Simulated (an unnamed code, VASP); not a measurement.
# Ge5H4 (Ge wire along [110], 15 atoms a period, H-terminated) in two plane-wave programs, part 2 of 2

Wanted: the spread between two codes on one cell, functional and k mesh. The cell is taken from a series of runs on this material, whose earlier steps may have relaxed, scaled, displaced or heated it; both programs get it as it stands.

VASP 6.6.1 and the unnamed code.

So far: Set-up; the unnamed code: single point, r2SCAN.

**3. VASP: single point, r2SCAN**

Level of this step: r2SCAN; plane waves and PAW (Ge_d, H) (VASP).

The same cell, functional, mesh and smearing now go to VASP, with its own data sets.

Lines of VASP's logs that name or quote its potential files are left out.

Contents of INCAR:

```
SYSTEM = Ge5H4
PREC = Accurate
ENCUT = 450
EDIFF = 1E-06
NELM = 120
ISMEAR = -1
SIGMA = 0.05
LREAL = .FALSE.
ALGO = Normal
METAGGA = R2SCAN
LASPH = .TRUE.
NBANDS = 132
LORBIT = 11
LWAVE = .FALSE.
LCHARG = .FALSE.
ISIF = 2
GGA_COMPAT = .FALSE.
EFERMI = MIDGAP
LMIXTAU = .TRUE.
KPAR = 4
```

Contents of POSCAR:

```
Ge5H4
1.0
   17.2410000000      0.0000000000      0.0000000000
    0.0000000000     17.4930000000      0.0000000000
    0.0000000000      0.0000000000      4.0920981580
Ge H
15 12
Direct
    0.4186237960      0.3851287160      0.0000000000
    0.5003282930      0.2696702710      0.0000000000
    0.5031250320      0.5000000000      0.0000000000
    0.7465606510      0.3717550390      0.0000000000
    0.2532461310      0.5000000000      0.5000000000
    0.3371517130      0.3868054760      0.5000000000
    0.3371517130      0.6131945240      0.5000000000
    0.5803476780      0.2696064680      0.5000000000
    0.5803476780      0.7303935320      0.5000000000
    0.5864769730      0.5000000000      0.5000000000
    0.6667538580      0.3820372070      0.5000000000
    0.6667538580      0.6179627930      0.5000000000
    0.4186237960      0.6148712840      0.0000000000
    0.5003282930      0.7303297290      0.0000000000
    0.7465606510      0.6282449610      0.0000000000
    0.4466893550      0.8018667530      0.0000000000
    0.7859420520      0.2920425620      0.0000000000
    0.8120409540      0.4323008320      0.0000000000
    0.1991664310      0.5000000000      0.2009664550
    0.2864188960      0.3131744280      0.5000000000
    0.2864188960      0.6868255720      0.5000000000
    0.6327699160      0.1971265810      0.5000000000
    0.6327699160      0.8028734190      0.5000000000
    0.1991664310      0.5000000000      0.7990335450
    0.4466893550      0.1981332470      0.0000000000
    0.7859420520      0.7079574380      0.0000000000
    0.8120409540      0.5676991680      0.0000000000
```

Contents of KPOINTS:

```
Automatic mesh
0
Gamma
1 1 15
0 0 0
```

PAW data sets: Ge_d and H (PBE family, release 64).

Launch:

```bash
mpirun -np 4 vasp_std
```

Numbers of over 12 decimals in the logs are rounded to 6 here.

The log of the run:

```text
[banner, memory and clock lines left out]
running    4 mpi-ranks, on    1 nodes
 distrk:  each k-point on    1 cores,    4 groups
 distr:  one band on    1 cores,    1 groups

 POSCAR found type information on POSCAR GeH
 POSCAR found :  2 types and      27 ions
|                                                                             |
|               ----> ADVICE to this user running VASP <----                  |
|                                                                             |
|     You have a (more or less) 'large supercell' and for larger cells it     |
|     might be more efficient to use real-space projection operators.         |
|     Therefore, try LREAL= Auto in the INCAR file.                           |
|     Mind: For very accurate calculation, you might also keep the            |
|     reciprocal projection scheme (i.e. LREAL=.FALSE.).                      |
|                                                                             |

|                                                                             |
|               ----> ADVICE to this user running VASP <----                  |
|                                                                             |
|     You enforced a specific xc type in the INCAR file but a different       |
|     [... a line on the potential file left out ...]
|     I HOPE YOU KNOW WHAT YOU ARE DOING!                                     |
|                                                                             |

 LDA part: xc-table for (None), standard interpolation
 POSCAR, INCAR and KPOINTS ok, starting setup
 FFT: planning ... GRIDC
 FFT: planning ... GRID_SOFT
 FFT: planning ... GRID
 WAVECAR not read
 entering main loop
       N       E                     dE             d eps       ncg     rms          rms(c)
DAV:   1     0.220844420602E+04    0.22084E+04   -0.10308E+05  2552   0.246E+03
DAV:   2     0.154146396191E+03   -0.20543E+04   -0.19958E+04  2688   0.620E+02
DAV:   3    -0.238749246377E+03   -0.39290E+03   -0.38484E+03  3016   0.221E+02
DAV:   4    -0.269619519719E+03   -0.30870E+02   -0.30678E+02  2384   0.702E+01
DAV:   5    -0.271076879250E+03   -0.14574E+01   -0.14559E+01  3088   0.158E+01    0.133E+01
DAV:   6    -0.261759732691E+03    0.93171E+01   -0.20377E+00  2360   0.119E+01    0.751E+00
DAV:   7    -0.245355866064E+03    0.16404E+02   -0.37699E+00  2336   0.125E+01    0.135E+00
DAV:   8    -0.256797394171E+03   -0.11442E+02   -0.36592E+00  2288   0.779E+00    0.106E+00
DAV:   9    -0.256639583819E+03    0.15781E+00   -0.23961E-01  2552   0.302E+00    0.763E-01
DAV:  10    -0.250469804586E+03    0.61698E+01   -0.48519E-01  2368   0.884E+00    0.327E-01
DAV:  11    -0.251744841631E+03   -0.12750E+01   -0.15402E-01  2228   0.296E+00    0.215E-01
DAV:  12    -0.248736090372E+03    0.30088E+01   -0.21416E-01  2744   0.194E+00    0.171E-01
DAV:  13    -0.246031708331E+03    0.27044E+01   -0.33039E-01  2336   0.207E+00    0.151E-01
DAV:  14    -0.245934071139E+03    0.97637E-01   -0.65774E-02  2288   0.142E+00    0.120E-01
[...]
DAV:  32    -0.246279134908E+03    0.27007E-03   -0.35658E-05  2468   0.128E-01    0.128E-01
DAV:  33    -0.246314439992E+03   -0.35305E-01   -0.28941E-03  2128   0.139E+00    0.628E-02
DAV:  34    -0.246365409637E+03   -0.50970E-01   -0.17824E-02  2112   0.228E+00    0.650E-02
DAV:  35    -0.246367486166E+03   -0.20765E-02   -0.18500E-03  2448   0.266E-01    0.628E-02
DAV:  36    -0.246368116939E+03   -0.63077E-03   -0.22211E-04  2304   0.284E-01    0.724E-02
DAV:  37    -0.246368630097E+03   -0.51316E-03   -0.85415E-05  3248   0.882E-02    0.751E-02
DAV:  38    -0.246368825460E+03   -0.19536E-03   -0.29571E-05  2264   0.299E-02    0.758E-02
DAV:  39    -0.246368826102E+03   -0.64156E-06   -0.64791E-06  1720   0.958E-02
   1 F= -.24636883E+03 E0= -.24636883E+03  d E =-.278326E-08
```

Parts of OUTCAR (step 3):

```text
ion  position               nearest neighbor table
   1  0.419  0.385  0.000-   2 2.46   6 2.48   6 2.48   3 2.48
   2  0.500  0.270  0.000-  25 1.56   1 2.46   8 2.47   8 2.47
   3  0.503  0.500  0.000-   1 2.48  13 2.48  10 2.50  10 2.50
   4  0.747  0.372  0.000-  18 1.55  17 1.55  11 2.47  11 2.47
   5  0.253  0.500  0.500-  19 1.54  24 1.54   6 2.45   7 2.45
   6  0.337  0.387  0.500-  20 1.56   5 2.45   1 2.48   1 2.48
   7  0.337  0.613  0.500-  21 1.56   5 2.45  13 2.48  13 2.48
   8  0.580  0.270  0.500-  22 1.56  11 2.47   2 2.47   2 2.47
   9  0.580  0.730  0.500-  23 1.56  12 2.47  14 2.47  14 2.47
  10  0.586  0.500  0.500-  11 2.48  12 2.48   3 2.50   3 2.50
  11  0.667  0.382  0.500-   8 2.47   4 2.47   4 2.47  10 2.48
  12  0.667  0.618  0.500-   9 2.47  15 2.47  15 2.47  10 2.48
  13  0.419  0.615  0.000-  14 2.46   7 2.48   7 2.48   3 2.48
  14  0.500  0.730  0.000-  16 1.56  13 2.46   9 2.47   9 2.47
  15  0.747  0.628  0.000-  27 1.55  26 1.55  12 2.47  12 2.47
  16  0.447  0.802  0.000-  14 1.56
  17  0.786  0.292  0.000-   4 1.55
  18  0.812  0.432  0.000-   4 1.55
  19  0.199  0.500  0.201-   5 1.54
  20  0.286  0.313  0.500-   6 1.56
  21  0.286  0.687  0.500-   7 1.56
  22  0.633  0.197  0.500-   8 1.56
  23  0.633  0.803  0.500-   9 1.56
  24  0.199  0.500  0.799-   5 1.54
  25  0.447  0.198  0.000-   2 1.56
  26  0.786  0.708  0.000-  15 1.55
  27  0.812  0.568  0.000-  15 1.55

  LATTYP: Found a simple orthorhombic cell.
 ALAT       =     4.0920981580
 B/A-ratio  =     4.2132420422
 C/A-ratio  =     4.2748241427

 Subroutine GETGRP returns: Found  4 space group operations
 (whereof  4 operations were pure point group operations)

The static configuration has the point symmetry C_2v.

 Found      8 irreducible k-points:

   k-points           NKPTS =      8   k-points in BZ     NKDIM =      8   number of bands    NBANDS=    132

   dimension x,y,z NGX =   120 NGY =  126 NGZ =   28
   dimension x,y,z NGXF=   240 NGYF=  252 NGZF=   56

   ENCUT  =  450.0 eV  33.07 Ry    5.75 a.u.  29.82 30.26  7.08*2*pi/ulx,y,z

   NELECT =     222.0000    total number of electrons

 k-points in reciprocal lattice and weights: Automatic mesh
   0.00000000  0.00000000  0.00000000       0.067
   0.00000000  0.00000000  0.06666667       0.133
   0.00000000  0.00000000  0.13333333       0.133
   0.00000000  0.00000000  0.20000000       0.133
   0.00000000  0.00000000  0.26666667       0.133
   0.00000000  0.00000000  0.33333333       0.133
   0.00000000  0.00000000  0.40000000       0.133
   0.00000000  0.00000000  0.46666667       0.133

 average (electrostatic) potential at core
       1 -85.8824       2 -85.8567       3 -85.9147       4 -85.8217       5 -85.6724
       6 -85.8435       7 -85.8435       8 -85.8353       9 -85.8353      10 -85.9547
      11 -85.8945      12 -85.8945      13 -85.8824      14 -85.8567      15 -85.8217
      16 -40.6554      17 -40.6173      18 -40.6578      19 -40.7661      20 -40.6279
      21 -40.6279      22 -40.6306      23 -40.6306      24 -40.7661      25 -40.6554
      26 -40.6173      27 -40.6578

 E-fermi :  -1.4705

 k-point     1 :       0.0000    0.0000    0.0000
  band No.  band energies     occupation
    ...
    107      -3.2925      2.00000
    108      -3.2412      2.00000
    109      -3.2182      2.00000
    110      -2.7027      2.00000
    111      -2.3897      2.00000
    112      -0.5161      0.00000
    113      -0.5030      0.00000
    114      -0.4468      0.00000
    115      -0.3301      0.00000
    116      -0.2140      0.00000
    ...

 k-point     2 :       0.0000    0.0000    0.0667
  band No.  band energies     occupation
    ...
    107      -3.3967      2.00000
    108      -3.2851      2.00000
    109      -3.0416      2.00000
    110      -2.9998      2.00000
    111      -2.7448      2.00000
    112      -0.1846      0.00000
    113      -0.1828      0.00000
    114      -0.1347      0.00000
    115       0.0259      0.00000
    116       0.0752      0.00000
    ...

 k-point     3 :       0.0000    0.0000    0.1333
  band No.  band energies     occupation
    ...
    107      -3.5790      2.00000
    108      -3.4357      2.00000
    109      -3.3177      2.00000
    110      -3.2846      2.00000
    111      -3.0175      2.00000
    112       0.3794      0.00000
    113       0.4506      0.00000
    114       0.5785      0.00000
    115       0.6497      0.00000
    116       0.7064      0.00000
    ...

  Total       -5.1270212     -5.4294383     -5.3441487      0.0000000      0.0000000      0.0000000
  in kB       -6.6558405     -7.0484350     -6.9377129      0.0000000      0.0000000      0.0000000
  external PRESSURE =      -6.8806628 kB  Pullay stress =       0.0000000 kB

  energy-cutoff  :      450.00
  volume of cell :     1234.16
      direct lattice vectors                 reciprocal lattice vectors
    17.241000000  0.000000000  0.000000000     0.058001276  0.000000000  0.000000000
     0.000000000 17.493000000  0.000000000     0.000000000  0.057165723  0.000000000
     0.000000000  0.000000000  4.092098158     0.000000000  0.000000000  0.244373415

 POSITION                                       TOTAL-FORCE (eV/Angst)
 -----------------------------------------------------------------------------------
      7.21749      6.73706      0.00000         0.024762      0.021090     -0.000000
      8.62616      4.71734      0.00000        -0.019887      0.012807     -0.000000
      8.67438      8.74650      0.00000        -0.009780      0.000000     -0.000000
     12.87145      6.50311      0.00000         0.017723     -0.000941     -0.000000
      4.36622      8.74650      2.04605        -0.017748      0.000000     -0.000000
      5.81283      6.76639      2.04605        -0.006475     -0.004055     -0.000000
      5.81283     10.72661      2.04605        -0.006475      0.004055     -0.000000
     10.00577      4.71623      2.04605         0.031298      0.006468     -0.000000
     10.00577     12.77677      2.04605         0.031298     -0.006468     -0.000000
     10.11145      8.74650      2.04605        -0.012959      0.000000     -0.000000
     11.49550      6.68298      2.04605        -0.034984     -0.000776     -0.000000
     11.49550     10.81002      2.04605        -0.034984      0.000776     -0.000000
      7.21749     10.75594      0.00000         0.024762     -0.021090     -0.000000
      8.62616     12.77566      0.00000        -0.019887     -0.012807     -0.000000
     12.87145     10.98989      0.00000         0.017723      0.000941     -0.000000
      7.70137     14.02706      0.00000         0.130663     -0.184632     -0.000000
     13.55043      5.10870      0.00000        -0.106501      0.197216     -0.000000
     14.00040      7.56224      0.00000        -0.170735     -0.167657     -0.000000
      3.43383      8.74650      0.82237         0.151607      0.000000      0.211164
      4.93815      5.47836      2.04605         0.127524      0.183496     -0.000000
      4.93815     12.01464      2.04605         0.127524     -0.183496     -0.000000
     10.90959      3.44834      2.04605        -0.124750      0.184093     -0.000000
     10.90959     14.04466      2.04605        -0.124750     -0.184093     -0.000000
      3.43383      8.74650      3.26972         0.151607      0.000000     -0.211164
      7.70137      3.46594      0.00000         0.130663      0.184632     -0.000000
     13.55043     12.38430      0.00000        -0.106501     -0.197216     -0.000000
     14.00040      9.93076      0.00000        -0.170735      0.167657     -0.000000
 -----------------------------------------------------------------------------------
    total drift:                                0.006709      0.000000     -0.000000

  FREE ENERGIE OF THE ION-ELECTRON SYSTEM (eV)
  ---------------------------------------------------
  free  energy   TOTEN  =      -246.3688261016 eV

  energy  without entropy=     -246.3688260988  energy(sigma->0) =     -246.36882610

 total charge
# of ion       s       p       d       tot
------------------------------------------
    1        1.092   1.276  10.015  12.383
    2        1.078   1.337  10.032  12.447
    3        1.098   1.252  10.015  12.364
    4        1.069   1.386  10.048  12.503
    5        1.074   1.424  10.049  12.547
    6        1.079   1.332  10.031  12.442
    7        1.079   1.332  10.031  12.442
    8        1.077   1.337  10.032  12.446
    9        1.077   1.337  10.032  12.446
   10        1.097   1.246  10.015  12.359
   11        1.088   1.285  10.014  12.388
   12        1.088   1.285  10.014  12.388
   13        1.092   1.276  10.015  12.383
   14        1.078   1.337  10.032  12.447
   15        1.069   1.386  10.048  12.503
   16        0.535   0.013   0.000   0.548
   17        0.539   0.013   0.000   0.552
   18        0.540   0.013   0.000   0.553
   19        0.545   0.016   0.000   0.561
   20        0.535   0.013   0.000   0.548
   21        0.535   0.013   0.000   0.548
   22        0.535   0.013   0.000   0.548
   23        0.535   0.013   0.000   0.548
   24        0.545   0.016   0.000   0.561
   25        0.535   0.013   0.000   0.548
   26        0.539   0.013   0.000   0.552
   27        0.540   0.013   0.000   0.553
--------------------------------------------------
tot         22.697  19.987 150.422 193.106

[... 3 further parts left out ...]
```

**4. Comparison**

Known differences besides the potentials themselves: VASP keeps PBE cores, the unnamed code makes them for the functional; the cutoff is 500 eV in the unnamed code and 450 eV in VASP. Total energies have different zeros and are not compared.

Compared:

```
              quantity  unnamed  VASP  difference
gap on the k mesh (eV)   1.892  1.874      +0.019
```

A gap on the mesh is an upper bound, since the band edges may lie between its points. VASP's last cycles still show a density residual of 8e-03, so its state may not be settled.

**5. Outcome**

```
difference in gap on the k mesh (single point, r2SCAN) : 0.019 eV
```

**Reading.** The difference in gap on the k mesh is 0.019 eV (single point, r2SCAN), within the 0.08 eV picked in this series as the mark of a large difference. Such differences can come from data sets, numerical settings and the points named under the comparisons, not from the functional's error against experiment.

[Lines on the potential files, build, host, timing and source positions are cut from VASP's logs without a mark.]

[Logs are printed without paths, hosts, clocks, repeated set-up lines and the standing remarks that a program may print on its own settings, such as how far it seeks lower states.]

[Hosts, paths, dates, database ids (printed as entryN), source tags and the programs' standing remarks are cut or masked in the printed files.]

[VASP runs that did not converge can be left out without a line of their own.]
